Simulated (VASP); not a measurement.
# TlGa: structure and properties in VASP

Aim: relax TlGa, then compute properties on the relaxed cell. The steps: full relaxation (PBE), second relaxation, density, ELF and potential (PBE), bands along the symmetry lines (PBE), density of states (PBE) and independent-particle dielectric function (PBE). The cell is invented: other elements were put on sites of a known structure type. It may not be a known or stable phase. Left out of this account: 1 further run (elastic: elastic constants of a metal on too coarse a mesh).

Method: PBE; plane waves and PAW (Tl_d, Ga_d); invented cell, in VASP 6.6.1.

### Step 1. The starting structure

Before any relaxation, the start is as follows. It takes space group P-6m2 (No. 187, hexagonal). The conventional cell has a = 3.652 Å, b = 3.652 Å, c = 5.868 Å, α = 90.00°, β = 90.00°, γ = 120.00°. Nearest to Tl lie 6 Ga at 3.61 Å and 6 Tl at 3.65 Å. Nearest to Ga lie 6 Tl at 3.61 Å and 6 Ga at 3.65 Å. Farther neighbours are not listed.

Structure file:

```
Tl Ga
1.0
     3.65214    0.00000    0.00000
    -1.82607    3.16285    0.00000
     0.00000    0.00000    5.86829
Tl Ga
1 1
Direct
  0.33333 0.66667 0.50000
  0.00000 0.00000 0.00000
```

### Step 2. Full relaxation (PBE)

The start need not lie at this functional's minimum. ISIF = 3 frees volume, shape and positions, and EDIFFG sets the threshold on forces and stress at which the search stops. PBE, the usual starting point, adds the gradient of the density.

INCAR

```
SYSTEM = TlGa
PREC = Accurate
ENCUT = 400
EDIFF = 1E-06
NELM = 100
ISMEAR = 1
SIGMA = 0.2
LREAL = .FALSE.
ALGO = Normal
GGA = PE
LORBIT = 11
LWAVE = .FALSE.
LCHARG = .FALSE.
IBRION = 2
NSW = 60
ISIF = 3
EDIFFG = -0.01
```

POSCAR

```
TlGa
1.0
    3.6521389600      0.0000000000      0.0000000000
   -1.8260694800      3.1628451200      0.0000000000
    0.0000000000      0.0000000000      5.8682937400
Tl Ga
1 1
Direct
    0.3333333300      0.6666666700      0.5000000000
    0.0000000000      0.0000000000      0.0000000000
```

KPOINTS

```
Automatic mesh
0
Gamma
7 7 4
0 0 0
```

PAW data sets: Tl_d and Ga_d (PBE family, release 64).

The run is started by

```
mpirun -np 1 vasp_std
```

What it wrote:

```text
[banner, memory and clock lines left out]
running    1 mpi-ranks, on    1 nodes
 distrk:  each k-point on    1 cores,    1 groups
 distr:  one band on    1 cores,    1 groups

 POSCAR found type information on POSCAR TlGa
 POSCAR found :  2 types and       2 ions
 LDA part: xc-table for (Slater+PW92), standard interpolation
 POSCAR, INCAR and KPOINTS ok, starting setup
 FFT: planning ... GRIDC
 FFT: planning ... GRID_SOFT
 FFT: planning ... GRID
 WAVECAR not read
 entering main loop
       N       E                     dE             d eps       ncg     rms          rms(c)
DAV:   1     0.129347142810E+03    0.12935E+03   -0.12233E+04   848   0.167E+03
DAV:   2     0.254330616504E+01   -0.12680E+03   -0.12483E+03   834   0.331E+02
DAV:   3    -0.444788742024E+01   -0.69912E+01   -0.69396E+01  1040   0.801E+01
DAV:   4    -0.454727366603E+01   -0.99386E-01   -0.99296E-01   927   0.924E+00
DAV:   5    -0.454941092062E+01   -0.21373E-02   -0.21371E-02  1154   0.135E+00    0.125E+00
DAV:   6    -0.452767205078E+01    0.21739E-01   -0.51093E-02   994   0.208E+00    0.943E-01
DAV:   7    -0.452414028695E+01    0.35318E-02   -0.13803E-02   933   0.102E+00    0.436E-01
DAV:   8    -0.452399557591E+01    0.14471E-03   -0.88541E-04  1018   0.328E-01    0.264E-02
DAV:   9    -0.452400833447E+01   -0.12759E-04   -0.53047E-05   942   0.544E-02    0.121E-02
DAV:  10    -0.452401728965E+01   -0.89552E-05   -0.71941E-06   771   0.222E-02    0.390E-03
DAV:  11    -0.452401880287E+01   -0.15132E-05   -0.16000E-06   662   0.123E-02    0.503E-04
DAV:  12    -0.452401873302E+01    0.69854E-07   -0.91077E-08   450   0.347E-03
   1 F= -.45240187E+01 E0= -.45221024E+01  d E =-.452402E+01
 curvature:   0.00 expect dE= 0.000E+00 dE for cont linesearch  0.000E+00
 trial: gam= 0.00000 g(F)=  0.182E-43 g(S)=  0.275E+00 ort = 0.000E+00 (trialstep = 0.100E+01)
 search vector abs. value=  0.275E+00
 bond charge predicted
       N       E                     dE             d eps       ncg     rms          rms(c)
DAV:   1    -0.114073618137E+02   -0.68833E+01   -0.10119E+02   840   0.106E+02    0.148E+01
DAV:   2    -0.556599223361E+01    0.58414E+01   -0.18684E+01   832   0.623E+01    0.524E+00
DAV:   3    -0.486824526470E+01    0.69775E+00   -0.17070E+00   840   0.111E+01    0.245E+00
DAV:   4    -0.478558619085E+01    0.82659E-01   -0.51133E-02   992   0.189E+00    0.148E+00
DAV:   5    -0.475096923733E+01    0.34617E-01   -0.20630E-02   918   0.124E+00    0.253E-01
DAV:   6    -0.475065770847E+01    0.31153E-03   -0.94732E-04   976   0.261E-01    0.453E-02
DAV:   7    -0.475069349370E+01   -0.35785E-04   -0.73826E-05   873   0.991E-02    0.561E-03
DAV:   8    -0.475069351137E+01   -0.17665E-07   -0.64537E-06   965   0.307E-02
   2 F= -.47506935E+01 E0= -.47493482E+01  d E =-.226675E+00
[...]
3 F= -.48230101E+01 E0= -.48210056E+01  d E =-.298991E+00
[...]
4 F= -.48274978E+01 E0= -.48255350E+01  d E =-.303479E+00
[...]
5 F= -.48276756E+01 E0= -.48256910E+01  d E =-.303657E+00
[...]
6 F= -.48304423E+01 E0= -.48294463E+01  d E =-.276663E-02
[...]
7 F= -.48312601E+01 E0= -.48304828E+01  d E =-.358449E-02
 curvature:  -0.98 expect dE=-0.395E-04 dE for cont linesearch -0.395E-04
 ZBRENT: extrapolating
 opt :   2.1212  next Energy=    -4.831291 (dE=-0.362E-02)
 bond charge predicted
       N       E                     dE             d eps       ncg     rms          rms(c)
DAV:   1    -0.483180475889E+01   -0.54460E-03   -0.14496E-02   826   0.103E+00    0.119E-01
DAV:   2    -0.483145377847E+01    0.35098E-03   -0.38332E-04   906   0.260E-01    0.697E-02
DAV:   3    -0.483128945344E+01    0.16433E-03   -0.25049E-04   913   0.172E-01    0.125E-02
DAV:   4    -0.483129177878E+01   -0.23253E-05   -0.34185E-05   838   0.505E-02    0.449E-03
DAV:   5    -0.483129188655E+01   -0.10778E-06   -0.59582E-07   463   0.925E-03
   8 F= -.48312919E+01 E0= -.48305465E+01  d E =-.361624E-02
 curvature:  -0.76 expect dE=-0.173E-05 dE for cont linesearch -0.216E-07
 trial: gam= 0.00218 g(F)=  0.719E-44 g(S)=  0.227E-05 ort =-0.877E-05 (trialstep = 0.136E+01)
 search vector abs. value=  0.225E-05
 reached required accuracy - stopping structural energy minimisation
```

Run time: 82 s. Hardware: 1 MPI rank of AMD EPYC 7R43, shared host; peak memory 0.14 GiB.

The logs omit lines about the potential files and the build; timing stands in the text.

Parts of OUTCAR (step 2):

```text
ion  position               nearest neighbor table
   1  0.333  0.667  0.500-
   2  0.000  0.000  0.000-

  LATTYP: Found a hexagonal cell.
 ALAT       =     3.6521389600
 C/A-ratio  =     1.6068100925

 Subroutine GETGRP returns: Found 12 space group operations
 (whereof 12 operations were pure point group operations)

The static configuration has the point symmetry D_3h.

 Found     24 irreducible k-points:

   k-points           NKPTS =     24   k-points in BZ     NKDIM =     24   number of bands    NBANDS=     17

   dimension x,y,z NGX =    24 NGY =   24 NGZ =   40
   dimension x,y,z NGXF=    48 NGYF=   48 NGZF=   80

   ENCUT  =  400.0 eV  29.40 Ry    5.42 a.u.   5.96  5.96  9.57*2*pi/ulx,y,z

   NELECT =      26.0000    total number of electrons

 k-points in reciprocal lattice and weights: Automatic mesh
   0.00000000  0.00000000  0.00000000       0.005
   0.14285714  0.00000000  0.00000000       0.031
   0.28571429  0.00000000  0.00000000       0.031
   0.42857143  0.00000000  0.00000000       0.031
   0.14285714  0.14285714  0.00000000       0.031
   0.28571429  0.14285714  0.00000000       0.061
   0.42857143  0.14285714  0.00000000       0.031
   0.28571429  0.28571429  0.00000000       0.031
   0.00000000  0.00000000  0.25000000       0.010
[...]
0.42857143  0.14285714  0.50000000       0.031
   0.28571429  0.28571429  0.50000000       0.031

 average (electrostatic) potential at core
       1 -84.2172       2 -65.0080

 E-fermi :   5.4319

 k-point     1 :       0.0000    0.0000    0.0000
  band No.  band energies     occupation
    ...
      9      -5.7987      2.00000
     10      -5.7987      2.00000
     11      -4.5341      2.00000
     12       0.4404      2.00000
     13       2.3935      2.00000
     14      13.1479      0.00000
     15      13.1479      0.00000
     16      15.7888      0.00000
     17      15.7888      0.00000

 k-point     2 :       0.1429    0.0000    0.0000
  band No.  band energies     occupation
    ...
      9      -5.8874      2.00000
     10      -5.8147      2.00000
     11      -4.1405      2.00000
     12       0.7390      2.00000
     13       2.8686      2.00000
     14      10.1962      0.00000
     15      11.9842      0.00000
     16      13.7091      0.00000
     17      15.0869      0.00000

 k-point     3 :       0.2857    0.0000    0.0000
  band No.  band energies     occupation
    ...
      9      -5.8503      2.00000
     10      -5.8213      2.00000
     11      -2.9023      2.00000
     12       1.6219      2.00000
     13       4.1910      2.00000
     14       6.2954     -0.00000
     15      10.1913      0.00000
     16      10.4966      0.00000
     17      12.3928      0.00000

  Total       -0.0045402     -0.0045402     -0.0072819      0.0000000      0.0000000      0.0000000
  in kB       -0.1414767     -0.1414767     -0.2269084      0.0000000      0.0000000      0.0000000
  external PRESSURE =      -0.1699539 kB  Pullay stress =       0.0000000 kB

  energy-cutoff  :      400.00
  volume of cell :       51.42
      direct lattice vectors                 reciprocal lattice vectors
     3.312059932 -0.000000000  0.000000000     0.301926904  0.174317579  0.000000000
    -1.656029966  2.868328042 -0.000000000     0.000000000  0.348635158  0.000000000
     0.000000000 -0.000000000  5.412231757    -0.000000000 -0.000000000  0.184766663

 POSITION                                       TOTAL-FORCE (eV/Angst)
 -----------------------------------------------------------------------------------
     -0.00000      1.91222      2.70612        -0.000000      0.000000      0.000000
     -1.65603      2.86833      5.41223         0.000000     -0.000000     -0.000000
 -----------------------------------------------------------------------------------
    total drift:                                0.000010     -0.000006     -0.000000

  FREE ENERGIE OF THE ION-ELECTRON SYSTEM (eV)
  ---------------------------------------------------
  free  energy   TOTEN  =        -4.8312918866 eV

  energy  without entropy=       -4.8290556031  energy(sigma->0) =       -4.83054646

 reached required accuracy - stopping structural energy minimisation

 total charge
# of ion       s       p       d       tot
------------------------------------------
    1        1.165   0.417   9.644  11.225
    2        1.085   0.407   9.932  11.424
--------------------------------------------------
tot          2.250   0.823  19.576  22.649

[... 3 further parts left out ...]
```

The k-mesh is coarse for a metal. After so large a change of volume the plane waves of the start cell no longer fit, so the final stress carries a basis-set error. The run keeps the 12 symmetry operations of its start, so it cannot find a distortion of lower symmetry.

Relaxation path:

| step | energy less that of the first step (eV) | largest force (eV/Å) | pressure (GPa) | volume (Å³) |
| --- | --- | --- | --- | --- |
| 1 | 0.0000 | 0.0000 | -4.61 | 67.79 |
| 2 | -0.2267 | 0.0000 | -3.00 | 58.66 |
| 3 | -0.2990 | 0.0000 | -0.88 | 53.12 |
| 4 | -0.3035 | 0.0000 | 0.22 | 51.23 |
| 5 | -0.3037 | 0.0000 | -0.11 | 51.61 |
| 6 | -0.3064 | 0.0000 | -0.03 | 51.50 |
| 7 | -0.3072 | 0.0000 | -0.01 | 51.43 |
| 8 | -0.3073 | 0.0000 | -0.02 | 51.42 |

| conventional cell, symmetrised | before | after | change |
| --- | --- | --- | --- |
| a (Å) | 3.652 | 3.312 | -9.3 % |
| b (Å) | 3.652 | 3.312 | -9.3 % |
| c (Å) | 5.868 | 5.412 | -7.8 % |
| volume (Å³/atom) | 33.89 | 25.71 | -24.1 % |

Final coordinates:

```
Tl Ga
1.0
     3.31206    0.00000    0.00000
    -1.65603    2.86833    0.00000
     0.00000    0.00000    5.41223
Tl Ga
1 1
Direct
  0.33333 0.66667 0.50000
  0.00000 0.00000 0.00000
```

This step gave:

| Property | Result |
| --- | --- |
| electrons | 26 |
| bands | 17 |
| irreducible k-points | 24 |
| symmetry operations | 12 |
| free energy (TOTEN) | -4.831 eV |
| energy at zero smearing | -4.831 eV |
| Fermi energy | 5.432 eV |
| pressure | -0.01700 GPa |
| metallic | yes |
| SCF cycles over all ionic steps | 58 |

It ends with forces that vanish by symmetry and a pressure of -0.02 GPa.

[end of part 1 of 3]

[Lines on the potential files, build, host, timing and source positions are cut from VASP's logs without a mark.]

[Logs are printed without paths, hosts, clocks, repeated set-up lines and the standing remarks that a program may print on its own settings, such as how far it seeks lower states.]

[Hosts, paths, dates, database ids (printed as entryN), source tags and the programs' standing remarks are cut or masked in the printed files.]

[A measured line is paired with the nearest computed mode of its activity, which favours agreement.]

[In band tables of VASP the shares of atoms and orbitals are scaled to a sum of 1 inside the atoms' spheres.]
